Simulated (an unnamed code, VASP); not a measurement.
**Mo2N in two plane-wave programs**

One calculation is typed for both programs; each brings its own data sets. How far apart do they land? The cell is taken from a series of runs on this material, whose earlier steps may have relaxed, scaled, displaced or heated it; both programs get it as it stands.

Calculated with the unnamed code; plane waves, with VASP 6.6.1 beside it; PBE.

### Step 1. Set-up

The cell holds 3 atoms: 1 N and 2 Mo. Its edges and angles: a = 2.829 Å, b = 2.808 Å, c = 28.600 Å, α = 90.0°, β = 90.0°, γ = 120.2°. Vacuum lies along c.

As a file:

```cif
data_structure
_symmetry_space_group_name_H-M 'P 1'
_symmetry_Int_Tables_number 1
_cell_length_a 2.8292
_cell_length_b 2.8082
_cell_length_c 28.6000
_cell_angle_alpha 90.000
_cell_angle_beta 90.000
_cell_angle_gamma 120.247
_cell_volume 196.29
loop_
_atom_site_label
_atom_site_type_symbol
_atom_site_fract_x
_atom_site_fract_y
_atom_site_fract_z
_atom_site_occupancy
N1 N 0.00000 0.00000 0.34965 1
Mo2 Mo 0.33484 0.66968 0.39770 1
Mo3 Mo 0.66516 0.33032 0.30160 1
```

### Step 2. VASP: zone-centre phonons, PBE

Second derivatives magnify differences that forces hide, and they need a tight electronic threshold.

Lines of VASP's logs that name or quote its potential files are left out.

Input file INCAR:

```
SYSTEM = Mo2N
PREC = Accurate
ENCUT = 600
EDIFF = 1E-08
NELM = 120
ISMEAR = 1
SIGMA = 0.2
LREAL = .FALSE.
ALGO = Normal
GGA = PE
NBANDS = 22
LASPH = .TRUE.
LORBIT = 11
LWAVE = .FALSE.
LCHARG = .FALSE.
ISIF = 2
IBRION = 8
GGA_COMPAT = .FALSE.
NELMDL = -8
KPAR = 2
```

Input file POSCAR:

```
Mo2N
1.0
    2.8291568966      0.0000000000      0.0000000000
   -1.4145784483      2.4258631126      0.0000000000
    0.0000000000      0.0000000000     28.6000000000
N Mo
1 2
Direct
    0.0000000000      0.0000000000      0.3496503497
    0.3348380962      0.6696761924      0.3976985362
    0.6651619038      0.3303238076      0.3016021633
```

Input file KPOINTS:

```
Automatic mesh
0
Gamma
18 18 1
0 0 0
```

PAW data sets: N and Mo_sv (PBE family, release 64).

Launch:

```
mpirun -np 2 vasp_std
```

Numbers of over 12 decimals in the logs are rounded to 6 here.

Log:

```text
[banner, memory and clock lines left out]
running    2 mpi-ranks, on    1 nodes
 distrk:  each k-point on    1 cores,    2 groups
 distr:  one band on    1 cores,    1 groups

 POSCAR found type information on POSCAR N Mo
 POSCAR found :  2 types and       3 ions
 LDA part: xc-table for (Slater+PW92), standard interpolation
 POSCAR, INCAR and KPOINTS ok, starting setup
 FFT: planning ... GRIDC
 FFT: planning ... GRID_SOFT
 FFT: planning ... GRID
 WAVECAR not read
 entering main loop
       N       E                     dE             d eps       ncg     rms          rms(c)
DAV:   1     0.312492328034E+03    0.31249E+03   -0.19780E+04  5372   0.134E+03
DAV:   2    -0.122060087094E+02   -0.32470E+03   -0.31422E+03  5142   0.357E+02
DAV:   3    -0.311178507634E+02   -0.18912E+02   -0.18116E+02  5072   0.772E+01
DAV:   4    -0.318080666030E+02   -0.69022E+00   -0.67331E+00  5034   0.131E+01
DAV:   5    -0.318302428055E+02   -0.22176E-01   -0.22012E-01  5084   0.195E+00
DAV:   6    -0.318310400890E+02   -0.79728E-03   -0.79652E-03  5326   0.301E-01
DAV:   7    -0.318310519704E+02   -0.11881E-04   -0.11878E-04  5162   0.334E-02
DAV:   8    -0.318310521988E+02   -0.22842E-06   -0.22842E-06  5264   0.466E-03    0.292E+01
DAV:   9    -0.285513913410E+02    0.32797E+01   -0.22473E+01  4702   0.322E+01    0.835E+00
DAV:  10    -0.281943096759E+02    0.35708E+00   -0.38127E+00  4620   0.121E+01    0.666E+00
DAV:  11    -0.280393859269E+02    0.15492E+00   -0.79665E-01  4616   0.655E+00    0.541E-01
DAV:  12    -0.280369375849E+02    0.24483E-02   -0.37310E-02  4542   0.159E+00    0.247E-01
DAV:  13    -0.280362407968E+02    0.69679E-03   -0.22509E-03  5258   0.368E-01    0.825E-02
DAV:  14    -0.280360112331E+02    0.22956E-03   -0.36023E-04  4942   0.128E-01    0.408E-02
[...]
DAV:  22    -0.280361726827E+02   -0.95245E-05   -0.45714E-07  3690   0.176E-03    0.344E-04
DAV:  23    -0.280361782024E+02   -0.55197E-05   -0.20118E-07  3638   0.124E-03    0.251E-04
DAV:  24    -0.280361805183E+02   -0.23159E-05   -0.77466E-08  3490   0.667E-04    0.888E-05
DAV:  25    -0.280361814804E+02   -0.96209E-06   -0.33497E-08  3074   0.371E-04    0.438E-05
DAV:  26    -0.280361815779E+02   -0.97490E-07   -0.19415E-09  2840   0.155E-04    0.274E-05
DAV:  27    -0.280361816209E+02   -0.42958E-07   -0.43766E-10  2554   0.850E-05    0.114E-05
DAV:  28    -0.280361816345E+02   -0.13568E-07   -0.17131E-10  2602   0.550E-05    0.481E-06
DAV:  29    -0.280361816360E+02   -0.15903E-08    0.21006E-10  2176   0.226E-05
   1 F= -.28036182E+02 E0= -.28035195E+02  d E =-.296095E-02
 Linear response reoptimize wavefunctions to high precision
DAV:   1    -0.280361816370E+02   -0.97270E-09    0.23654E-10  2440   0.135E-05
DAV:   2    -0.280361816370E+02    0.10914E-10    0.25655E-10  2182   0.540E-06
 Linear response DOF=           6
 Linear response progress:
  Degree of freedom:   1/  6
       N       E                     dE             d eps       ncg     rms          rms(c)
RMM:   1    -0.238856471538E+00   -0.23886E+00    0.42727E-02  8518   0.233E+00
RMM:   2    -0.225188364838E+00    0.13668E-01   -0.19607E-02  6316   0.593E-01    0.269E-01
RMM:   3    -0.226399678022E+00   -0.12113E-02   -0.33746E-03  6883   0.209E-01    0.143E-01
RMM:   4    -0.227979495265E+00   -0.15798E-02   -0.72995E-04  6597   0.132E-01    0.273E-02
RMM:   5    -0.228017049660E+00   -0.37554E-04   -0.63802E-05  7575   0.347E-02    0.641E-03
RMM:   6    -0.227973034434E+00    0.44015E-04   -0.55647E-06  7336   0.841E-03    0.214E-03
RMM:   7    -0.227968465757E+00    0.45687E-05   -0.60676E-07  7017   0.275E-03    0.784E-04
RMM:   8    -0.227972541228E+00   -0.40755E-05   -0.31967E-07  7768   0.119E-03    0.278E-04
RMM:   9    -0.227976224635E+00   -0.36834E-05   -0.75836E-08  7390   0.445E-04    0.720E-05
RMM:  10    -0.227975406281E+00    0.81835E-06   -0.34602E-08  7793   0.137E-04    0.210E-05
RMM:  11    -0.227975367888E+00    0.38392E-07   -0.39602E-08  7661   0.532E-05    0.805E-06
RMM:  12    -0.227975299769E+00    0.68119E-07   -0.63019E-09  7563   0.228E-05    0.507E-06
RMM:  13    -0.227975318140E+00   -0.18371E-07   -0.22328E-09  6818   0.134E-05    0.262E-06
RMM:  14    -0.227975301385E+00    0.16755E-07   -0.74876E-09  7138   0.156E-05    0.181E-06
RMM:  15    -0.227975320591E+00   -0.19206E-07   -0.48940E-09  6369   0.538E-06    0.716E-07
[...]
RMM:  13    -0.227870817501E+00    0.16118E-07    0.58126E-10  7250   0.218E-05    0.332E-06
RMM:  14    -0.227870812952E+00    0.45497E-08   -0.30896E-09  6992   0.868E-06    0.269E-06
 first order change of Fermi-energy  -0.29460E-01
 force on displaced ion       1 direction 2 :   0.000  -2.618  -0.105
 Linear response progress:
  Degree of freedom:   3/  6
       N       E                     dE             d eps       ncg     rms          rms(c)
RMM:   1    -0.287120399473E+00   -0.28712E+00    0.10265E-01  8730   0.250E+00
RMM:   2    -0.271186513243E+00    0.15934E-01   -0.18395E-02  6006   0.637E-01    0.709E-01
RMM:   3    -0.272087474647E+00   -0.90096E-03   -0.36994E-03  6388   0.252E-01    0.412E-01
RMM:   4    -0.276908880571E+00   -0.48214E-02   -0.29648E-03  6484   0.269E-01    0.315E-01
RMM:   5    -0.273733965503E+00    0.31749E-02   -0.17610E-03  6274   0.200E-01    0.551E-02
[...]
RMM:   5    -0.532173578557E+00    0.20366E-03   -0.36828E-04 16383   0.808E-02    0.228E-02
RMM:   6    -0.532195819428E+00   -0.22241E-04   -0.31715E-04 14872   0.376E-02    0.109E-02
RMM:   7    -0.532304807813E+00   -0.10899E-03   -0.36402E-04 14295   0.218E-02    0.329E-03
RMM:   8    -0.532386561797E+00   -0.81754E-04   -0.24823E-04 14552   0.126E-02    0.137E-03
RMM:   9    -0.532411543366E+00   -0.24982E-04   -0.14727E-04 16263   0.615E-03    0.440E-04
RMM:  10    -0.532401600115E+00    0.99433E-05   -0.94208E-05 14605   0.363E-03    0.213E-04
RMM:  11    -0.532403893001E+00   -0.22929E-05   -0.65035E-05 15377   0.213E-03    0.149E-04
RMM:  12    -0.532405207104E+00   -0.13141E-05   -0.42899E-05 15372   0.144E-03    0.712E-05
RMM:  13    -0.532406233585E+00   -0.10265E-05   -0.26792E-05 15808   0.939E-04    0.363E-05
RMM:  14    -0.532406988197E+00   -0.75461E-06   -0.17743E-05 16228   0.612E-04    0.297E-05
[...]
RMM:  22    -0.532408498124E+00   -0.40442E-07   -0.66775E-07 16591   0.350E-05    0.972E-06
RMM:  23    -0.532408479074E+00    0.19050E-07   -0.47264E-07 14502   0.225E-05    0.779E-06
RMM:  24    -0.532408463641E+00    0.15433E-07   -0.36129E-07 12249   0.159E-05    0.654E-06
RMM:  25    -0.532408393646E+00    0.69994E-07   -0.25570E-07 14838   0.155E-05    0.277E-06
RMM:  26    -0.532408376045E+00    0.17602E-07   -0.19963E-07 14971   0.953E-06    0.144E-06
RMM:  27    -0.532408372429E+00    0.36160E-08   -0.14151E-07  8704   0.641E-06    0.883E-07
RMM:  28    -0.532408377569E+00   -0.51400E-08   -0.10459E-07  7524   0.492E-06    0.898E-07
RMM:  29    -0.532408373044E+00    0.45247E-08   -0.70086E-08  7831   0.399E-06    0.352E-07
 first order change of Fermi-energy  -0.24064E-01
 force on displaced ion       2 direction 1 :  -3.329   0.026   0.091
 Linear response progress:
  Degree of freedom:   5/  6
       N       E                     dE             d eps       ncg     rms          rms(c)
RMM:   1    -0.733960827578E+00   -0.73396E+00    0.37386E+00  4200   0.206E+01
RMM:   2    -0.533763121499E+00    0.20020E+00   -0.30188E-01  5824   0.383E+00    0.204E-01
RMM:   3    -0.531835666476E+00    0.19275E-02   -0.12242E-02  7852   0.632E-01    0.113E-01
RMM:   4    -0.530229985997E+00    0.16057E-02   -0.20637E-03  8499   0.236E-01    0.432E-02
RMM:   5    -0.530067962066E+00    0.16202E-03   -0.34742E-04  8797   0.822E-02    0.410E-02
RMM:   6    -0.530039277063E+00    0.28685E-04   -0.11717E-04  7821   0.425E-02    0.897E-03
RMM:   7    -0.530153252690E+00   -0.11398E-03   -0.33517E-05  8006   0.202E-02    0.321E-03
RMM:   8    -0.530197706687E+00   -0.44454E-04   -0.16375E-05  8120   0.878E-03    0.199E-03
RMM:   9    -0.530245226837E+00   -0.47520E-04   -0.78438E-06  7976   0.549E-03    0.419E-04
RMM:  10    -0.530240590108E+00    0.46367E-05   -0.79535E-06  8165   0.268E-03    0.157E-04
RMM:  11    -0.530241869782E+00   -0.12797E-05   -0.52669E-06  9107   0.153E-03    0.975E-05
RMM:  12    -0.530242601561E+00   -0.73178E-06   -0.30267E-06  8389   0.933E-04    0.438E-05
RMM:  13    -0.530242376709E+00    0.22485E-06   -0.20598E-06  9045   0.584E-04    0.314E-05
RMM:  14    -0.530242860479E+00   -0.48377E-06   -0.12057E-06  8410   0.391E-04    0.254E-05
RMM:  15    -0.530243352980E+00   -0.49250E-06   -0.82002E-07  8189   0.276E-04    0.124E-05
RMM:  16    -0.530243622235E+00   -0.26925E-06   -0.42517E-07  8844   0.185E-04    0.500E-06
RMM:  17    -0.530243685817E+00   -0.63582E-07   -0.34164E-07  9409   0.118E-04    0.421E-06
RMM:  18    -0.530243842898E+00   -0.15708E-06   -0.23203E-07  8073   0.874E-05    0.194E-06
RMM:  19    -0.530243801558E+00    0.41340E-07   -0.17471E-07  8255   0.557E-05    0.270E-06
RMM:  20    -0.530243833021E+00   -0.31463E-07   -0.11819E-07  8450   0.394E-05    0.256E-06
RMM:  21    -0.530243840248E+00   -0.72265E-08   -0.97832E-08  7120   0.262E-05    0.319E-06
 first order change of Fermi-energy  -0.58851E-02
 force on displaced ion       2 direction 2 :  -0.000  -3.430  -0.115
 Linear response progress:
  Degree of freedom:   6/  6
       N       E                     dE             d eps       ncg     rms          rms(c)
RMM:   1    -0.102971346137E+01   -0.10297E+01    0.35692E+00  4259   0.205E+01
RMM:   2    -0.822878814065E+00    0.20683E+00   -0.32975E-01  5901   0.379E+00    0.562E-01
RMM:   3    -0.824204556056E+00   -0.13257E-02   -0.83788E-03  7565   0.529E-01    0.365E-01
RMM:   4    -0.835948701696E+00   -0.11744E-01   -0.12830E-02  7403   0.480E-01    0.656E-01
RMM:   5    -0.823292712179E+00    0.12656E-01   -0.48298E-03  6516   0.336E-01    0.293E-02
RMM:   6    -0.823285273182E+00    0.74390E-05   -0.41938E-04  7978   0.815E-02    0.936E-03
RMM:   7    -0.823298504290E+00   -0.13231E-04   -0.54907E-05  7933   0.270E-02    0.538E-03
RMM:   8    -0.823313929692E+00   -0.15425E-04   -0.11553E-05  8448   0.113E-02    0.262E-03
RMM:   9    -0.823318840896E+00   -0.49112E-05   -0.19419E-06  8449   0.579E-03    0.106E-03
RMM:  10    -0.823316430908E+00    0.24100E-05   -0.30980E-06  8014   0.281E-03    0.270E-04
RMM:  11    -0.823314351318E+00    0.20796E-05   -0.43907E-06  8097   0.151E-03    0.143E-04
RMM:  12    -0.823314594900E+00   -0.24358E-06   -0.32219E-06  8109   0.959E-04    0.740E-05
RMM:  13    -0.823314700603E+00   -0.10570E-06   -0.21145E-06  8292   0.640E-04    0.452E-05
RMM:  14    -0.823314826664E+00   -0.12606E-06   -0.15390E-06  8301   0.419E-04    0.283E-05
RMM:  15    -0.823315057233E+00   -0.23057E-06   -0.11369E-06  8168   0.296E-04    0.158E-05
RMM:  16    -0.823315077025E+00   -0.19791E-07   -0.77488E-07  8386   0.185E-04    0.107E-05
RMM:  17    -0.823315158951E+00   -0.81926E-07   -0.46903E-07  8219   0.136E-04    0.806E-06
RMM:  18    -0.823315246276E+00   -0.87325E-07   -0.36672E-07  8227   0.985E-05    0.520E-06
RMM:  19    -0.823315318446E+00   -0.72170E-07   -0.19868E-07  7887   0.837E-05    0.219E-06
RMM:  20    -0.823315348672E+00   -0.30226E-07   -0.16892E-07  8217   0.500E-05    0.128E-06
RMM:  21    -0.823315366292E+00   -0.17620E-07   -0.12954E-07  7889   0.318E-05    0.150E-06
RMM:  22    -0.823315383636E+00   -0.17344E-07   -0.10545E-07  7622   0.235E-05    0.122E-06
RMM:  23    -0.823315405586E+00   -0.21950E-07   -0.71224E-08  7735   0.201E-05    0.413E-07
RMM:  24    -0.823315408698E+00   -0.31122E-08   -0.53685E-08  7357   0.123E-05    0.393E-07
 first order change of Fermi-energy  -0.39887E+00
 force on displaced ion       2 direction 3 :   0.000  -0.063  -9.982
 Linear response finished
```

Hardware: 2 MPI ranks of Intel Xeon 6975P-C (Granite Rapids), shared host.

Parts of OUTCAR (step 2):

```text
ion  position               nearest neighbor table
   1  0.000  0.000  0.350-   3 2.13   2 2.13   3 2.13   3 2.13   2 2.13   2 2.13
   2  0.335  0.670  0.398-   1 2.13   1 2.13   1 2.13   3 3.18   3 3.20   3 3.20
   3  0.665  0.330  0.302-   1 2.13   1 2.13   1 2.13   2 3.18   2 3.20   2 3.20

  LATTYP: Found a base centered orthorhombic cell.
 ALAT       =     2.8291568966
 B/A-ratio  =     1.7149017897
 C/A-ratio  =    10.1090187096

 Subroutine GETGRP returns: Found  4 space group operations
 (whereof  2 operations were pure point group operations)

The static configuration has the point symmetry C_1h.
 The point group associated with its full space group is C_2h.

 Found     91 irreducible k-points:

   k-points           NKPTS =     91   k-points in BZ     NKDIM =     91   number of bands    NBANDS=     22

   dimension x,y,z NGX =    24 NGY =   24 NGZ =  240
   dimension x,y,z NGXF=    48 NGYF=   48 NGZF=  480

   ENCUT  =  600.0 eV  44.10 Ry    6.64 a.u.   5.65  5.61 57.12*2*pi/ulx,y,z

   NELECT =      33.0000    total number of electrons

 k-points in reciprocal lattice and weights: Automatic mesh
   0.00000000  0.00000000  0.00000000       0.003
   0.05555556  0.00000000  0.00000000       0.012
   0.11111111  0.00000000  0.00000000       0.012
   0.16666667  0.00000000  0.00000000       0.012
   0.22222222 -0.00000000  0.00000000       0.012
   0.27777778  0.00000000  0.00000000       0.012
   0.33333333  0.00000000  0.00000000       0.012
   0.38888889  0.00000000  0.00000000       0.012
   0.44444444 -0.00000000  0.00000000       0.012
[...]
0.11111111  0.44444444  0.00000000       0.006
   0.00000000  0.50000000  0.00000000       0.003

 average (electrostatic) potential at core
       1 -72.3493       2 -83.9192       3 -83.9192

  Total       -0.2367408      0.0024070      0.0574532      0.0000000     -0.0009646      0.0000000
  in kB       -1.9323883      0.0196473      0.4689595      0.0000000     -0.0078734      0.0000000
  external PRESSURE =      -0.4812605 kB  Pullay stress =       0.0000000 kB

  energy-cutoff  :      600.00
  volume of cell :      196.29
      direct lattice vectors                 reciprocal lattice vectors
     2.829156897  0.000000000  0.000000000     0.353462193  0.206112207  0.000000000
    -1.414578448  2.425863113  0.000000000     0.000000000  0.412224414  0.000000000
     0.000000000  0.000000000 28.600000000     0.000000000  0.000000000  0.034965035

 POSITION                                       TOTAL-FORCE (eV/Angst)
 -----------------------------------------------------------------------------------
      0.00000      0.00000     10.00000         0.000000      0.000000      0.000000
      0.00000      1.62454     11.37418         0.000000     -0.000484      0.043785
      1.41458      0.80132      8.62582        -0.000000      0.000484     -0.043785
 -----------------------------------------------------------------------------------
    total drift:                                0.000000      0.000003     -0.000055

 Eigenvectors and eigenvalues of the dynamical matrix
 ----------------------------------------------------

   1 f  =   18.058211 THz   113.463084 2PiTHz  602.357068 cm-1    74.682725 meV
             X         Y         Z           dx          dy          dz
      0.000000  0.000000 10.000000     0.000000    0.006683    0.965491
      0.000000  1.624543 11.374178     0.000000   -0.001379   -0.184090
      1.414578  0.801320  8.625822    -0.000000   -0.001379   -0.184090

   2 f  =    7.354550 THz    46.210000 2PiTHz  245.321377 cm-1    30.415961 meV
             X         Y         Z           dx          dy          dz
      0.000000  0.000000 10.000000     0.965330   -0.000000   -0.000000
      0.000000  1.624543 11.374178    -0.184578    0.000000   -0.000000
      1.414578  0.801320  8.625822    -0.184578    0.000000   -0.000000

   3 f  =    6.997123 THz    43.964223 2PiTHz  233.398915 cm-1    28.937764 meV
             X         Y         Z           dx          dy          dz
      0.000000  0.000000 10.000000     0.000000    0.965962   -0.005659
      0.000000  1.624543 11.374178    -0.000000   -0.182827    0.004063
      1.414578  0.801320  8.625822     0.000000   -0.182827    0.004063

   4 f  =    5.362850 THz    33.695780 2PiTHz  178.885419 cm-1    22.178955 meV
             X         Y         Z           dx          dy          dz
      0.000000  0.000000 10.000000    -0.000000    0.000000   -0.000000
      0.000000  1.624543 11.374178     0.000000   -0.017444   -0.706892
      1.414578  0.801320  8.625822    -0.000000    0.017444    0.706892

   5 f  =    3.767010 THz    23.668819 2PiTHz  125.653912 cm-1    15.579092 meV
             X         Y         Z           dx          dy          dz
      0.000000  0.000000 10.000000    -0.000000    0.000000    0.000000
      0.000000  1.624543 11.374178     0.000000   -0.706892    0.017444
      1.414578  0.801320  8.625822    -0.000000    0.706892   -0.017444

   6 f  =    3.643251 THz    22.891220 2PiTHz  121.525769 cm-1    15.067268 meV
             X         Y         Z           dx          dy          dz
      0.000000  0.000000 10.000000     0.000000   -0.000000   -0.000000
      0.000000  1.624543 11.374178     0.707107    0.000000   -0.000000
      1.414578  0.801320  8.625822    -0.707107   -0.000000   -0.000000

   7 f/i=    0.001941 THz     0.012194 2PiTHz    0.064738 cm-1     0.008026 meV
             X         Y         Z           dx          dy          dz
      0.000000  0.000000 10.000000     0.261033   -0.000000    0.000000
      0.000000  1.624543 11.374178     0.682591   -0.000000    0.000000
      1.414578  0.801320  8.625822     0.682591   -0.000000    0.000000

   8 f/i=    0.006056 THz     0.038052 2PiTHz    0.202009 cm-1     0.025046 meV
             X         Y         Z           dx          dy          dz
      0.000000  0.000000 10.000000    -0.000000   -0.231241    0.119948
      0.000000  1.624543 11.374178    -0.000000   -0.605737    0.314885
      1.414578  0.801320  8.625822    -0.000000   -0.605737    0.314885

   9 f/i=    0.033215 THz     0.208693 2PiTHz    1.107920 cm-1     0.137364 meV
             X         Y         Z           dx          dy          dz
      0.000000  0.000000 10.000000     0.000000   -0.115756   -0.231099
      0.000000  1.624543 11.374178     0.000000   -0.315682   -0.605757
      1.414578  0.801320  8.625822     0.000000   -0.315682   -0.605757

 ELASTIC MODULI CONTR FROM IONIC RELAXATION (kBar)
 Direction    XX          YY          ZZ          XY          YZ          ZX
 --------------------------------------------------------------------------------
 XX        -552.3190   -423.6611   -417.1635      0.0000     53.5044     -0.0000
 YY        -423.6611   -467.5539   -386.5772      0.0000    -54.8513     -0.0000
 ZZ        -417.1635   -386.5772   -346.1795      0.0000     -4.3721     -0.0000
 XY           0.0000      0.0000      0.0000    -34.2246      0.0000     62.7116
 YZ          53.5044    -54.8513     -4.3721      0.0000    -69.6751     -0.0000
 ZX          -0.0000     -0.0000     -0.0000     62.7116     -0.0000   -114.9099
 --------------------------------------------------------------------------------
```

This run has no spin polarisation, so a moment on Mo, if there is one, isn't seen. Its electron count is odd, so without a moment it is a metal by construction.

(Part 1 of 2 ends here.)

[Lines on the potential files, build, host, timing and source positions are cut from VASP's logs without a mark.]

[Logs are printed without paths, hosts, clocks, repeated set-up lines and the standing remarks that a program may print on its own settings, such as how far it seeks lower states.]

[Hosts, paths, dates, database ids (printed as entryN), source tags and the programs' standing remarks are cut or masked in the printed files.]

[VASP runs that did not converge can be left out without a line of their own.]
